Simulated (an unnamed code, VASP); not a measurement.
# C ((7,0) C nanotube): VASP beside the unnamed code, part 2 of 3

One calculation is typed for both programs; each brings its own data sets. How far apart do they land? Of the first pair: The structure shown is the start of the unnamed-code relaxation below; VASP solves that cell, so the two are compared at the walk's first step.

VASP 6.6.1 and the unnamed code.

So far: Set-up; the unnamed code: relaxation, PBE.

## (3) VASP: single point, PBE, start cell, pair 1

Level of this step: PBE; plane waves and PAW (C) (VASP).

The same cell, functional, mesh and smearing now go to VASP, with its own data sets.

Lines of VASP's logs that name or quote its potential files are left out.

Contents of INCAR:

```
SYSTEM = C
PREC = Accurate
ENCUT = 520
EDIFF = 1E-06
NELM = 120
ISMEAR = -1
SIGMA = 0.05
LREAL = .FALSE.
ALGO = Normal
GGA = PE
NBANDS = 76
LORBIT = 11
LWAVE = .FALSE.
LCHARG = .FALSE.
ISIF = 2
LASPH = .TRUE.
GGA_COMPAT = .FALSE.
EFERMI = MIDGAP
KPAR = 4
```

Contents of POSCAR:

```
C
1.0
   12.2800000000      0.0000000000      0.0000000000
    0.0000000000     12.1430000000      0.0000000000
    0.0000000000      0.0000000000      4.2600000000
C
28
Direct
    0.2989703583      0.5978992835      1.0000000000
    0.2989703583      0.4020849872      1.0000000000
    0.4503562297      0.7199875649      1.0000000000
    0.4503562297      0.2799967059      1.0000000000
    0.6391313111      0.6764148069      1.0000000000
    0.6391313111      0.3235694639      1.0000000000
    0.7231440961      0.4999921354      1.0000000000
    0.2989703583      0.5978992835      0.3333333333
    0.2989703583      0.4020849872      0.3333333333
    0.4503562297      0.7199875649      0.3333333333
    0.4503562297      0.2799967059      0.3333333333
    0.6391313111      0.6764148069      0.3333333333
    0.6391313111      0.3235694639      0.3333333333
    0.7231440961      0.4999921354      0.3333333333
    0.2768730049      0.4999921354      0.5000000000
    0.3608857899      0.6764148069      0.5000000000
    0.3608857899      0.3235694639      0.5000000000
    0.5496608714      0.7199875649      0.5000000000
    0.5496608714      0.2799967059      0.5000000000
    0.7010467427      0.5978992835      0.5000000000
    0.7010467427      0.4020849872      0.5000000000
    0.2768730049      0.4999921354      0.8333333333
    0.3608857899      0.6764148069      0.8333333333
    0.3608857899      0.3235694639      0.8333333333
    0.5496608714      0.7199875649      0.8333333333
    0.5496608714      0.2799967059      0.8333333333
    0.7010467427      0.5978992835      0.8333333333
    0.7010467427      0.4020849872      0.8333333333
```

Contents of KPOINTS:

```
Automatic mesh
0
Gamma
1 1 19
0 0 0
```

The projector-augmented-wave data sets are C (PBE family, release 64).

The run is started by

```console
mpirun -np 4 vasp_std
```

Numbers of over 12 decimals in the logs are rounded to 6 here.

Output:

```text
[banner, memory and clock lines left out]
running    4 mpi-ranks, on    1 nodes
 distrk:  each k-point on    1 cores,    4 groups
 distr:  one band on    1 cores,    1 groups

 POSCAR found type information on POSCAR C
 POSCAR found :  1 types and      28 ions
|                                                                             |
|               ----> ADVICE to this user running VASP <----                  |
|                                                                             |
|     You have a (more or less) 'large supercell' and for larger cells it     |
|     might be more efficient to use real-space projection operators.         |
|     Therefore, try LREAL= Auto in the INCAR file.                           |
|     Mind: For very accurate calculation, you might also keep the            |
|     reciprocal projection scheme (i.e. LREAL=.FALSE.).                      |
|                                                                             |

 LDA part: xc-table for (Slater+PW92), standard interpolation
 POSCAR, INCAR and KPOINTS ok, starting setup
 FFT: planning ... GRIDC
 FFT: planning ... GRID_SOFT
 FFT: planning ... GRID
 WAVECAR not read
 entering main loop
       N       E                     dE             d eps       ncg     rms          rms(c)
DAV:   1     0.877348800604E+03    0.87735E+03   -0.48304E+04  1560   0.122E+03
DAV:   2    -0.142351513565E+03   -0.10197E+04   -0.97795E+03  2164   0.294E+02
DAV:   3    -0.265798622019E+03   -0.12345E+03   -0.12232E+03  1832   0.105E+02
DAV:   4    -0.269355623710E+03   -0.35570E+01   -0.35387E+01  1928   0.211E+01
DAV:   5    -0.269476597123E+03   -0.12097E+00   -0.12079E+00  2104   0.340E+00    0.242E+01
DAV:   6    -0.255596768526E+03    0.13880E+02   -0.12918E+01  1732   0.110E+01    0.141E+01
DAV:   7    -0.250647905661E+03    0.49489E+01   -0.16964E+01  1792   0.124E+01    0.391E+00
DAV:   8    -0.250637365397E+03    0.10540E-01   -0.80624E-01  1760   0.311E+00    0.552E-01
DAV:   9    -0.250618251719E+03    0.19114E-01   -0.85754E-02  1788   0.934E-01    0.262E-01
DAV:  10    -0.250616060631E+03    0.21911E-02   -0.18892E-02  1880   0.405E-01    0.144E-01
DAV:  11    -0.250618426385E+03   -0.23658E-02   -0.17761E-02  1632   0.310E-01    0.957E-02
DAV:  12    -0.250619164958E+03   -0.73857E-03   -0.23926E-03  1628   0.148E-01    0.465E-02
DAV:  13    -0.250620653298E+03   -0.14883E-02   -0.79019E-04  1632   0.797E-02    0.429E-02
DAV:  14    -0.250624670472E+03   -0.40172E-02   -0.63880E-04  1748   0.549E-02    0.486E-02
DAV:  15    -0.250625800120E+03   -0.11296E-02   -0.17171E-04  1760   0.223E-02    0.125E-02
DAV:  16    -0.250626139896E+03   -0.33978E-03   -0.81523E-05  1656   0.175E-02    0.775E-03
DAV:  17    -0.250626144008E+03   -0.41123E-05   -0.28185E-06  1352   0.407E-03    0.252E-03
DAV:  18    -0.250626144420E+03   -0.41194E-06   -0.53038E-07  1256   0.238E-03
   1 F= -.25062614E+03 E0= -.25062573E+03  d E =-.833538E-03
```

OUTCAR, selected parts (step 3):

```text
ion  position               nearest neighbor table
   1  0.299  0.598  0.000-  22 1.41  23 1.41   8 1.42
   2  0.299  0.402  0.000-  22 1.41  24 1.41   9 1.42
   3  0.450  0.720  0.000-  25 1.41  23 1.41  10 1.42
   4  0.450  0.280  0.000-  26 1.41  24 1.41  11 1.42
   5  0.639  0.676  0.000-  25 1.41  27 1.41  12 1.42
   6  0.639  0.324  0.000-  26 1.41  28 1.41  13 1.42
   7  0.723  0.500  0.000-  27 1.41  28 1.41  14 1.42
   8  0.299  0.598  0.333-  15 1.41  16 1.41   1 1.42
   9  0.299  0.402  0.333-  15 1.41  17 1.41   2 1.42
  10  0.450  0.720  0.333-  18 1.41  16 1.41   3 1.42
  11  0.450  0.280  0.333-  19 1.41  17 1.41   4 1.42
  12  0.639  0.676  0.333-  18 1.41  20 1.41   5 1.42
  13  0.639  0.324  0.333-  19 1.41  21 1.41   6 1.42
  14  0.723  0.500  0.333-  20 1.41  21 1.41   7 1.42
  15  0.277  0.500  0.500-   8 1.41   9 1.41  22 1.42
  16  0.361  0.676  0.500-  10 1.41   8 1.41  23 1.42
  17  0.361  0.324  0.500-  11 1.41   9 1.41  24 1.42
  18  0.550  0.720  0.500-  10 1.41  12 1.41  25 1.42
  19  0.550  0.280  0.500-  11 1.41  13 1.41  26 1.42
  20  0.701  0.598  0.500-  14 1.41  12 1.41  27 1.42
  21  0.701  0.402  0.500-  14 1.41  13 1.41  28 1.42
  22  0.277  0.500  0.833-   1 1.41   2 1.41  15 1.42
  23  0.361  0.676  0.833-   3 1.41   1 1.41  16 1.42
  24  0.361  0.324  0.833-   4 1.41   2 1.41  17 1.42
  25  0.550  0.720  0.833-   3 1.41   5 1.41  18 1.42
  26  0.550  0.280  0.833-   4 1.41   6 1.41  19 1.42
  27  0.701  0.598  0.833-   7 1.41   5 1.41  20 1.42
  28  0.701  0.402  0.833-   7 1.41   6 1.41  21 1.42

  LATTYP: Found a simple orthorhombic cell.
 ALAT       =     4.2600000000
 B/A-ratio  =     2.8504694836
 C/A-ratio  =     2.8826291080

 Subroutine GETGRP returns: Found  8 space group operations
 (whereof  1 operations were pure point group operations)

The static configuration has the point symmetry C_1 .
 The point group associated with its full space group is D_2h.

 Found     10 irreducible k-points:

   k-points           NKPTS =     10   k-points in BZ     NKDIM =     10   number of bands    NBANDS=     76

   dimension x,y,z NGX =    96 NGY =   90 NGZ =   32
   dimension x,y,z NGXF=   192 NGYF=  180 NGZF=   64

   ENCUT  =  520.0 eV  38.22 Ry    6.18 a.u.  22.83 22.58  7.92*2*pi/ulx,y,z

   NELECT =     112.0000    total number of electrons

 k-points in reciprocal lattice and weights: Automatic mesh
   0.00000000  0.00000000  0.00000000       0.053
   0.00000000  0.00000000  0.05263158       0.105
   0.00000000  0.00000000  0.10526316       0.105
   0.00000000  0.00000000  0.15789474       0.105
   0.00000000  0.00000000  0.21052632       0.105
   0.00000000  0.00000000  0.26315789       0.105
   0.00000000  0.00000000  0.31578947       0.105
   0.00000000  0.00000000  0.36842105       0.105
   0.00000000  0.00000000  0.42105263       0.105
   0.00000000  0.00000000  0.47368421       0.105

 average (electrostatic) potential at core
       1 -56.3371       2 -56.3371       3 -56.3376       4 -56.3376       5 -56.3379
       6 -56.3379       7 -56.3381       8 -56.3371       9 -56.3371      10 -56.3376
      11 -56.3376      12 -56.3379      13 -56.3379      14 -56.3381      15 -56.3381
      16 -56.3379      17 -56.3379      18 -56.3376      19 -56.3376      20 -56.3371
      21 -56.3371      22 -56.3381      23 -56.3379      24 -56.3379      25 -56.3376
      26 -56.3376      27 -56.3371      28 -56.3371

 E-fermi :  -1.1239

 k-point     1 :       0.0000    0.0000    0.0000
  band No.  band energies     occupation
    ...
     52      -2.9152      2.00000
     53      -1.8133      2.00000
     54      -1.8046      2.00000
     55      -1.3787      1.98784
     56      -1.3779      1.98764
     57      -0.9003      0.02256
     58      -0.2862      0.00000
     59      -0.2842      0.00000
     60      -0.1736      0.00000
     61      -0.1725      0.00000
    ...

 k-point     2 :       0.0000    0.0000    0.0526
  band No.  band energies     occupation
    ...
     52      -3.0351      2.00000
     53      -1.8261      2.00000
     54      -1.8177      2.00000
     55      -1.5512      1.99961
     56      -1.5503      1.99960
     57      -0.7725      0.00177
     58      -0.1596      0.00000
     59      -0.1576      0.00000
     60      -0.0033      0.00000
     61      -0.0023      0.00000
    ...

 k-point     3 :       0.0000    0.0000    0.1053
  band No.  band energies     occupation
    ...
     52      -3.3401      2.00000
     53      -1.9196      2.00000
     54      -1.9186      2.00000
     55      -1.8655      2.00000
     56      -1.8580      2.00000
     57      -0.4479      0.00000
     58       0.1649      0.00000
     59       0.1672      0.00000
     60       0.3595      0.00000
     61       0.3605      0.00000
    ...

  Total       17.8921363     17.8915029      9.7064213      0.0000000     -0.0000000      0.0000000
  in kB       45.1272448     45.1256473     24.4813722      0.0000000     -0.0000000      0.0000000
  external PRESSURE =      38.2447548 kB  Pullay stress =       0.0000000 kB

  energy-cutoff  :      520.00
  volume of cell :      635.23
      direct lattice vectors                 reciprocal lattice vectors
    12.280000000  0.000000000  0.000000000     0.081433225  0.000000000  0.000000000
     0.000000000 12.143000000  0.000000000     0.000000000  0.082351972  0.000000000
     0.000000000  0.000000000  4.260000000     0.000000000  0.000000000  0.234741784

 POSITION                                       TOTAL-FORCE (eV/Angst)
 -----------------------------------------------------------------------------------
      3.67136      7.26029      0.00000        -0.424680      0.204462      0.461915
      3.67136      4.88252      0.00000        -0.424680     -0.204462      0.461915
      5.53037      8.74281      0.00000        -0.105274      0.459826      0.460539
      5.53037      3.40000      0.00000        -0.105274     -0.459826      0.460539
      7.84853      8.21371      0.00000         0.292544      0.367673      0.459723
      7.84853      3.92910      0.00000         0.292544     -0.367673      0.459723
      8.88021      6.07140      0.00000         0.471607      0.000000      0.458849
      3.67136      7.26029      1.42000        -0.424680      0.204462     -0.461915
      3.67136      4.88252      1.42000        -0.424680     -0.204462     -0.461915
      5.53037      8.74281      1.42000        -0.105274      0.459826     -0.460539
      5.53037      3.40000      1.42000        -0.105274     -0.459826     -0.460539
      7.84853      8.21371      1.42000         0.292544      0.367673     -0.459723
      7.84853      3.92910      1.42000         0.292544     -0.367673     -0.459723
      8.88021      6.07140      1.42000         0.471607      0.000000     -0.458849
      3.40000      6.07140      2.13000        -0.471607      0.000000      0.458849
      4.43168      8.21371      2.13000        -0.292544      0.367673      0.459723
      4.43168      3.92910      2.13000        -0.292544     -0.367673      0.459723
      6.74984      8.74281      2.13000         0.105274      0.459826      0.460539
      6.74984      3.40000      2.13000         0.105274     -0.459826      0.460539
      8.60885      7.26029      2.13000         0.424680      0.204462      0.461915
      8.60885      4.88252      2.13000         0.424680     -0.204462      0.461915
      3.40000      6.07140      3.55000        -0.471607      0.000000     -0.458849
      4.43168      8.21371      3.55000        -0.292544      0.367673     -0.459723
      4.43168      3.92910      3.55000        -0.292544     -0.367673     -0.459723
      6.74984      8.74281      3.55000         0.105274      0.459826     -0.460539
      6.74984      3.40000      3.55000         0.105274     -0.459826     -0.460539
      8.60885      7.26029      3.55000         0.424680      0.204462     -0.461915
      8.60885      4.88252      3.55000         0.424680     -0.204462     -0.461915
 -----------------------------------------------------------------------------------
    total drift:                               -0.000003      0.000001      0.000093

  FREE ENERGIE OF THE ION-ELECTRON SYSTEM (eV)
  ---------------------------------------------------
  free  energy   TOTEN  =      -250.6261444200 eV

  energy  without entropy=     -250.6253108816  energy(sigma->0) =     -250.62572765

 total charge
# of ion       s       p       d       tot
------------------------------------------
    1        0.868   1.804   0.000   2.672
    2        0.868   1.804   0.000   2.672
    3        0.868   1.804   0.000   2.672
    4        0.868   1.804   0.000   2.672
    5        0.868   1.804   0.000   2.672
    6        0.868   1.804   0.000   2.672
    7        0.868   1.804   0.000   2.672
    8        0.868   1.804   0.000   2.672
    9        0.868   1.804   0.000   2.672
   10        0.868   1.804   0.000   2.672
   11        0.868   1.804   0.000   2.672
   12        0.868   1.804   0.000   2.672
   13        0.868   1.804   0.000   2.672
   14        0.868   1.804   0.000   2.672
   15        0.868   1.804   0.000   2.672
   16        0.868   1.804   0.000   2.672
   17        0.868   1.804   0.000   2.672
   18        0.868   1.804   0.000   2.672
   19        0.868   1.804   0.000   2.672
   20        0.868   1.804   0.000   2.672
   21        0.868   1.804   0.000   2.672
   22        0.868   1.804   0.000   2.672
   23        0.868   1.804   0.000   2.672
   24        0.868   1.804   0.000   2.672
   25        0.868   1.804   0.000   2.672
   26        0.868   1.804   0.000   2.672
   27        0.868   1.804   0.000   2.672
   28        0.868   1.804   0.000   2.672
--------------------------------------------------
tot         24.303  50.507   0.000  74.810

[... 3 further parts left out ...]
```

## (4) Differences

Known differences besides the potentials themselves: the cutoff is 420 eV in the unnamed code and 520 eV in VASP. Total energies have different zeros and are not compared.

Forces on 10 of the 28 atoms, those with the largest forces and the largest differences (eV/Å; atoms numbered as in POSCAR):

```csv
atom,"unnamed code x, y, z","VASP x, y, z"
C1,"-0.407, 0.196, 0.456","-0.425, 0.204, 0.462"
C2,"-0.407, -0.196, 0.456","-0.425, -0.204, 0.462"
C5,"0.281, 0.353, 0.454","0.293, 0.368, 0.460"
C6,"0.281, -0.353, 0.454","0.293, -0.368, 0.460"
C8,"-0.407, 0.196, -0.456","-0.425, 0.204, -0.462"
C9,"-0.407, -0.196, -0.456","-0.425, -0.204, -0.462"
C13,"0.281, -0.353, -0.454","0.293, -0.368, -0.460"
C21,"0.407, -0.196, 0.456","0.425, -0.204, 0.462"
C27,"0.407, 0.196, -0.456","0.425, 0.204, -0.462"
C28,"0.407, -0.196, -0.456","0.425, -0.204, -0.462"
```

The forces differ by 12 meV/Å r.m.s., which is 3.1 % of the r.m.s. force of 0.380 eV/Å (both taken over all components).

## (5) the unnamed code: relaxation, PBE

This run makes the geometry at which the two programs are then compared. The cell compared in this pair holds 636.61 Å³, against 635.23 Å³ for the pair before.

The structure compared here is the end of the unnamed-code relaxation.

This is the run of step 2 again, met here at its other cell.

[end of part 2 of 3]

[Lines on the potential files, build, host, timing and source positions are cut from VASP's logs without a mark.]

[Logs are printed without paths, hosts, clocks, repeated set-up lines and the standing remarks that a program may print on its own settings, such as how far it seeks lower states.]

[Hosts, paths, dates, database ids (printed as entryN), source tags and the programs' standing remarks are cut or masked in the printed files.]

[VASP runs that did not converge can be left out without a line of their own.]
